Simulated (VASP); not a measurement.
# LaAgSb2 (P4/nmm) in VASP: single point with PBEsol

Aim: the single point of LaAgSb2 with PBEsol.

All numbers are computed with VASP 6.6.1; they aren't measurements. Logs are shortened: lines on timing, memory, paths and dates and some standing lists are left out, and cuts for length are marked.

## Step 1: The cell of the first run

It takes space group P4/nmm (No. 129, tetragonal). Conventional cell: a = 4.425 Å, b = 4.425 Å, c = 10.872 Å, α = 90.00°, β = 90.00°, γ = 90.00°. Within 4.2 Å of Sb (site symmetry -4m2) lie 8 Sb at 3.13 to 4.18 Å and 4 La at 3.40 Å. Sb (site symmetry 4mm) has 4 Ag at 2.91 Å and 4 La at 3.27 Å within 3.8 Å. Within 3.8 Å of Ag (site symmetry -4m2) lie 4 Sb at 2.91 Å and 4 Ag at 3.13 Å and 4 La at 3.61 Å. La (site symmetry 4mm) has 8 Sb at 3.27 to 3.40 Å and 4 Ag at 3.61 Å and 4 La at 4.43 Å within 4.5 Å.

## Step 2: Single point, PBEsol

POSCAR reads:

```
LaAgSb2
1.0
    4.4250340000      0.0000000000      0.0000000000
    0.0000000000      4.4250340000      0.0000000000
    0.0000000000      0.0000000000     10.8717070000
Sb Ag La
4 2 2
Direct
    0.7500000000      0.2500000000      0.0000000000
    0.2500000000      0.7500000000      0.0000000000
    0.2500000000      0.2500000000      0.6736300000
    0.7500000000      0.7500000000      0.3263700000
    0.7500000000      0.2500000000      0.5000000000
    0.2500000000      0.7500000000      0.5000000000
    0.2500000000      0.2500000000      0.2378800000
    0.7500000000      0.7500000000      0.7621200000
```

INCAR.step1 reads:

```
SYSTEM = LaAgSb2
PREC     = Accurate       ! precision mode
ENCUT    = 400            ! plane-wave cutoff, eV
EDIFF    = 1E-6           ! SCF threshold, eV
ISMEAR   = -1             ! smearing method
SIGMA    = 0.1            ! smearing width, eV
LREAL    = .False.        ! projectors in reciprocal space
LASPH    = .True.         ! aspherical terms in the spheres
NELM     = 200            ! most SCF steps
ALGO     = Normal         ! electronic algorithm
ISIF     = 2              ! what is computed and relaxed
LWAVE    = .False.        ! write WAVECAR
LCHARG   = .True.         ! write CHGCAR
LMAXMIX  = 6              ! l up to which the mixer works
GGA      = PS             ! functional
NBANDS   = 42             ! bands
GGA_COMPAT= .False.      
NEDOS    = 2001           ! points of the DOS
LORBIT   = 11             ! projections on sites
```

KPOINTS.step1 reads:

```
regular mesh
0
Gamma
  8 8 3
  0 0 0
```

INCAR.step2 reads:

```
SYSTEM = LaAgSb2
PREC     = Accurate       ! precision mode
ENCUT    = 400            ! plane-wave cutoff, eV
EDIFF    = 1E-6           ! SCF threshold, eV
ISMEAR   = -5             ! smearing method
SIGMA    = 0.1            ! smearing width, eV
LREAL    = .False.        ! projectors in reciprocal space
LASPH    = .True.         ! aspherical terms in the spheres
NELM     = 200            ! most SCF steps
ALGO     = Normal         ! electronic algorithm
ISIF     = 2              ! what is computed and relaxed
LWAVE    = .False.        ! write WAVECAR
LCHARG   = .False.        ! write CHGCAR
LMAXMIX  = 6              ! l up to which the mixer works
GGA      = PS             ! functional
LORBIT   = 11             ! projections on sites
NEDOS    = 2001           ! points of the DOS
ICHARG   = 11             ! starting density
GGA_COMPAT= .False.
```

KPOINTS.step2 reads:

```
regular mesh
0
Gamma
  12 12 5
  0 0 0
```

Potentials or basis: VASP PAW PBE potentials, release 64 (Sb, Ag, La).

Started as:

```console
cat potpaw_PBE.64/Sb/POTCAR potpaw_PBE.64/Ag/POTCAR potpaw_PBE.64/La/POTCAR > POTCAR
cp INCAR.step1 INCAR
cp KPOINTS.step1 KPOINTS
mpirun -np 1 vasp_std > vasp.out
cp INCAR.step2 INCAR
cp KPOINTS.step2 KPOINTS
mpirun -np 1 vasp_std > vasp.out
```

OUTCAR:

```text
SYSTEM = LaAgSb2
   PREC = Accurate
   ENCUT = 400
   EDIFF = 1E-6
   ISMEAR = -5
   LREAL = .False.
   LASPH = .True.
   NELM = 200
   ISIF = 2
   GGA = PS
   LORBIT = 11
   ICHARG = 11

 ion  position               nearest neighbor table
   1  0.750  0.250  0.000-   2 3.13   2 3.13   2 3.13   2 3.13   8 3.40   8 3.40   7 3.40   7 3.40

   2  0.250  0.750  0.000-   1 3.13   1 3.13   1 3.13   1 3.13   7 3.40   8 3.40   8 3.40   7 3.40

   3  0.250  0.250  0.674-   5 2.91   6 2.91   6 2.91   5 2.91   8 3.27   8 3.27   8 3.27   8 3.27

   4  0.750  0.750  0.326-   5 2.91   6 2.91   5 2.91   6 2.91   7 3.27   7 3.27   7 3.27   7 3.27

   5  0.750  0.250  0.500-   3 2.91   4 2.91   4 2.91   3 2.91   6 3.13   6 3.13   6 3.13   6 3.13
                             7 3.61   8 3.61   7 3.61   8 3.61
   6  0.250  0.750  0.500-   3 2.91   4 2.91   3 2.91   4 2.91   5 3.13   5 3.13   5 3.13   5 3.13
                             7 3.61   8 3.61   8 3.61   7 3.61
   7  0.250  0.250  0.238-   4 3.27   4 3.27   4 3.27   4 3.27   2 3.40   1 3.40   1 3.40   2 3.40
                             5 3.61   6 3.61   5 3.61   6 3.61
   8  0.750  0.750  0.762-   3 3.27   3 3.27   3 3.27   3 3.27   2 3.40   2 3.40   1 3.40   1 3.40
                             5 3.61   6 3.61   6 3.61   5 3.61

  LATTYP: Found a simple tetragonal cell.
 ALAT       =     4.4250340000
 C/A-ratio  =     2.4568640603

  Lattice vectors:

 A1 = (   4.4250340000,   0.0000000000,   0.0000000000)
 A2 = (   0.0000000000,   4.4250340000,   0.0000000000)
 A3 = (   0.0000000000,   0.0000000000,  10.8717070000)

Analysis of symmetry for initial positions (statically):
=====================================================================
 Subroutine PRICEL returns:
 Original cell was already a primitive cell.

 Routine SETGRP: Setting up the symmetry group for a
 simple tetragonal supercell.

 Subroutine GETGRP returns: Found 16 space group operations
 (whereof  4 operations were pure point group operations)
 out of a pool of 16 trial point group operations.

The static configuration has the point symmetry C_2h.
 The point group associated with its full space group is D_4h.

Analysis of symmetry for dynamics (positions and initial velocities):
=====================================================================
 Subroutine PRICEL returns:
 Original cell was already a primitive cell.

 Routine SETGRP: Setting up the symmetry group for a
 simple tetragonal supercell.

 Subroutine GETGRP returns: Found 16 space group operations
 (whereof  4 operations were pure point group operations)
 out of a pool of 16 trial point group operations.

The dynamic configuration has the point symmetry C_2h.
 The point group associated with its full space group is D_4h.

 Subroutine INISYM returns: Found 16 space group operations
 (whereof  4 operations are pure point group operations),
 and found     1 'primitive' translations

----------------------------------------------------------------------------------------

                                     Primitive cell

  volume of cell :     212.8781

  direct lattice vectors                    reciprocal lattice vectors
     4.425034000  0.000000000  0.000000000     0.225986964  0.000000000  0.000000000
     0.000000000  4.425034000  0.000000000     0.000000000  0.225986964  0.000000000
     0.000000000  0.000000000 10.871707000     0.000000000  0.000000000  0.091981876

  length of vectors
     4.425034000  4.425034000 10.871707000     0.225986964  0.225986964  0.091981876

  position of ions in fractional coordinates (direct lattice)
     0.750000000  0.250000000  0.000000000
     0.250000000  0.750000000  0.000000000
     0.250000000  0.250000000  0.673630000
     0.750000000  0.750000000  0.326370000
     0.750000000  0.250000000  0.500000000
     0.250000000  0.750000000  0.500000000
     0.250000000  0.250000000  0.237880000
     0.750000000  0.750000000  0.762120000

  ion indices of the primitive-cell ions
   primitive index   ion index
                 1           1
                 2           2
                 3           3
                 4           4
                 5           5
                 6           6
                 7           7
                 8           8

----------------------------------------------------------------------------------------

 KPOINTS: regular mesh

Automatic generation of k-mesh.
 Grid dimensions read from file:
 generate k-points for:   12   12    5

 Generating k-lattice:

  Cartesian coordinates                     Fractional coordinates (reciprocal lattice)
     0.018832247  0.000000000  0.000000000     0.083333333  0.000000000  0.000000000
     0.000000000  0.018832247  0.000000000     0.000000000  0.083333333  0.000000000
     0.000000000  0.000000000  0.018396375     0.000000000  0.000000000  0.200000000

  Length of vectors
     0.018832247  0.018832247  0.018396375

  Shift w.r.t. Gamma in fractional coordinates (k-lattice)
     0.000000000  0.000000000  0.000000000

 TETIRR: Found   1086 inequivalent tetrahedra from     4320

 Subroutine IBZKPT returns following result:
 ===========================================

 Found     84 irreducible k-points:

 Following reciprocal coordinates:
            Coordinates               Weight
  0.000000  0.000000  0.000000      1.000000
  0.083333  0.000000  0.000000      4.000000
  0.166667  0.000000  0.000000      4.000000
  0.250000  0.000000  0.000000      4.000000
  0.333333  0.000000  0.000000      4.000000
  0.416667  0.000000  0.000000      4.000000
[... 16 lines left out ...]
  0.333333  0.333333  0.000000      4.000000
  0.416667  0.333333  0.000000      8.000000
 [... further k-points ...]
   k-points           NKPTS =     84   k-points in BZ     NKDIM =     84   number of bands    NBANDS=     38
   number of dos      NEDOS =   2001   number of ions     NIONS =      8
   total plane-waves  NPLWV =  64800
   dimension x,y,z NGX =    30 NGY =   30 NGZ =   72
   dimension x,y,z NGXF=    60 NGYF=   60 NGZF=  144
   ions per type =               4   2   2
   NGX,Y,Z   is equivalent  to a cutoff of  11.27, 11.27, 11.01 a.u.
   NGXF,Y,Z  is equivalent  to a cutoff of  22.54, 22.54, 22.02 a.u.
 SYSTEM =  LaAgSb2
   PREC   = accura    normal or accurate (medium, high low for compatibility)
   ISTART =      0    job   : 0-new  1-cont  2-samecut
   ICHARG =     11    charge: 1-file 2-atom 10-const
   ISPIN  =      1    spin polarized calculation?
   LNONCOLLINEAR =      F non collinear calculations
   LSORBIT =      F    spin-orbit coupling
   LASPH  =      T    aspherical Exc in radial PAW
   ENCUT  =  400.0 eV  29.40 Ry    5.42 a.u.   7.22  7.22 17.73*2*pi/ulx,y,z
   NELM   =    200;   NELMIN=  2; NELMDL=  0     # of ELM steps
   EDIFF  = 0.1E-05   stopping-criterion for ELM
   LREAL  =      F    real-space projection
   EDIFFG = 0.1E-04   stopping-criterion for IOM
   NSW    =      0    number of steps for IOM
   IBRION =     -1    ionic relax: 0-MD 1-quasi-New 2-CG
   NFREE  =      0    steps in history (QN), initial steepest desc. (CG)
   ISIF   =      2    stress and relaxation
   ISYM   =      2    0-nonsym 1-usesym 2-fastsym
   POTIM  = 0.5000    time-step for ionic-motion
   TEBEG  =    0.0;   TEEND  =   0.0 temperature during run
   PSTRESS=    0.0 pullay stress
   NELECT =      64.0000    total number of electrons
   NUPDOWN=      -1.0000    fix difference up-down
   EMIN   =  10.00;   EMAX   =-10.00  energy-range for DOS
   EFERMI =   0.00;   METHOD = LEGACY
   ISMEAR =    -5;   SIGMA  =   0.10  broadening in eV -4-tet -1-fermi 0-gaus
   EFERMI_NEDOS =   21; number of points for ismear=-14 and -15
   IALGO  =     38    algorithm
   IMIX   =      4    mixing-type and parameters
     AMIX     =   0.40;   BMIX     =  1.00
     AMIX_MAG =   1.60;   BMIX_MAG =  1.00
  volume/ion in A,a.u.               =      26.61       179.57
  Fermi-wavevector in a.u.,A,eV,Ry     =   1.096708  2.072478 16.364670  1.202769
  Thomas-Fermi vector in A             =   2.233055
   LORBIT       =     11    0 simple, 1 ext, 2 COOP (PROOUT), +10 PAW based schemes
   GGA     = PS    functional components
   LHFCALC =     F    Hartree Fock is set to
   AEXX    =    0.0000 exact exchange contribution
   IVDW    =     0    specifies the selected vdW correction
   LEPSILON=     F    determine dielectric tensor
   LRPA    =     F    only Hartree local field effects (RPA)
 non-spin polarized calculation
 Fermi weights with tetrahedron method with Bloechl corrections
  energy-cutoff  :      400.00
  volume of cell :      212.88
 maximum number of plane-waves:      3900
 NGX is ok and might be reduce to    30

 number of electron      64.0000026 magnetization

 Free energy of the ion-electron system (eV)
  ---------------------------------------------------
  ext. energy  EPLUGINS =         0.00000000
  ---------------------------------------------------
  free energy    TOTEN  =       -41.66562894 eV

  energy without entropy =      -41.66562894  energy(sigma->0) =      -41.66562894

 E-fermi :   7.8655     XC(G=0): -10.4393

 val. band max:        7.8873688680   @ k =   0.0833   0.0000   0.2000
 cond. band min:       7.5865008454   @ k =   0.5000   0.0000   0.2000
 fundamental gap:     -0.3008680226
 Fermi energy:         7.8655262362

 k-point     1 :       0.0000    0.0000    0.0000
  band No.  band energies     occupation
      1     -24.6207      2.00000
      2     -24.6199      2.00000
      3      -8.5297      2.00000
      4      -8.4414      2.00000
      5      -8.3004      2.00000
      6      -8.3004      2.00000
[... 973 lines left out ...]
     37      10.0077      0.00000
     38      10.0718      0.00000

 [... further k-points ...]

------------------------ aborting loop because EDIFF is reached ----------------------------------------

  FORCE on cell =-STRESS in cart. coord.  units (eV):
  Direction    XX          YY          ZZ          XY          YZ          ZX
  --------------------------------------------------------------------------------------
  -------------------------------------------------------------------------------------
  Total       -4.0811124     -4.0811124     -3.5663470     -0.0000000      0.0000000      0.0000000
  in kB      -30.7155415    -30.7155415    -26.8412797     -0.0000000      0.0000000      0.0000000
  external PRESSURE =     -29.4241209 kB  Pullay stress =       0.0000000 kB

 VOLUME and BASIS-vectors are now :
 -----------------------------------------------------------------------------
  energy-cutoff  :      400.00
  volume of cell :      212.88
      direct lattice vectors                 reciprocal lattice vectors
     4.425034000  0.000000000  0.000000000     0.225986964  0.000000000  0.000000000
     0.000000000  4.425034000  0.000000000     0.000000000  0.225986964  0.000000000
     0.000000000  0.000000000 10.871707000     0.000000000  0.000000000  0.091981876

 POSITION                                       TOTAL-FORCE (eV/Angst)
 -----------------------------------------------------------------------------------
      3.31878      1.10626      0.00000         0.000000     -0.000000     -0.000000
      1.10626      3.31878      0.00000        -0.000000      0.000000     -0.000000
      1.10626      1.10626      7.32351         0.000000      0.000000     -0.280334
      3.31878      3.31878      3.54820        -0.000000     -0.000000      0.280334
      3.31878      1.10626      5.43585        -0.000000      0.000000     -0.000000
      1.10626      3.31878      5.43585        -0.000000     -0.000000     -0.000000
      1.10626      1.10626      2.58616         0.000000      0.000000      0.216899
      3.31878      3.31878      8.28555         0.000000      0.000000     -0.216899
 -----------------------------------------------------------------------------------
    total drift:                               -0.000000     -0.000000      0.000000

  FREE ENERGIE OF THE ION-ELECTRON SYSTEM (eV)
  ---------------------------------------------------
  free  energy   TOTEN  =       -41.6656289374 eV

  energy  without entropy=      -41.6656289374  energy(sigma->0) =      -41.66562894

 total charge

# of ion       s       p       d       f       tot
--------------------------------------------------
    1        1.176   1.208   0.029   0.000   2.413
    2        1.176   1.208   0.029   0.000   2.413
    3        1.130   1.323   0.026   0.000   2.479
    4        1.130   1.323   0.026   0.000   2.479
    5        0.386   0.311   9.145   0.000   9.841
    6        0.386   0.311   9.145   0.000   9.841
    7        2.022   5.622   0.731   0.136   8.511
    8        2.022   5.622   0.731   0.136   8.511
--------------------------------------------------
tot          9.427  16.928  19.861   0.273  46.490
```

It took 22 min on 1 thread of Intel Xeon 8259CL, shared host; peak memory 0.58 GiB.

What came out:

* Valence electrons inside the program's atomic spheres: Sb 2.41, 2.48 (each value once); Ag 9.84; La 8.51

Caveat: the PAW data sets were made with another functional, which shifts forces and pressure a little; spin-orbit coupling is left out, which moves the levels of the heavy elements.
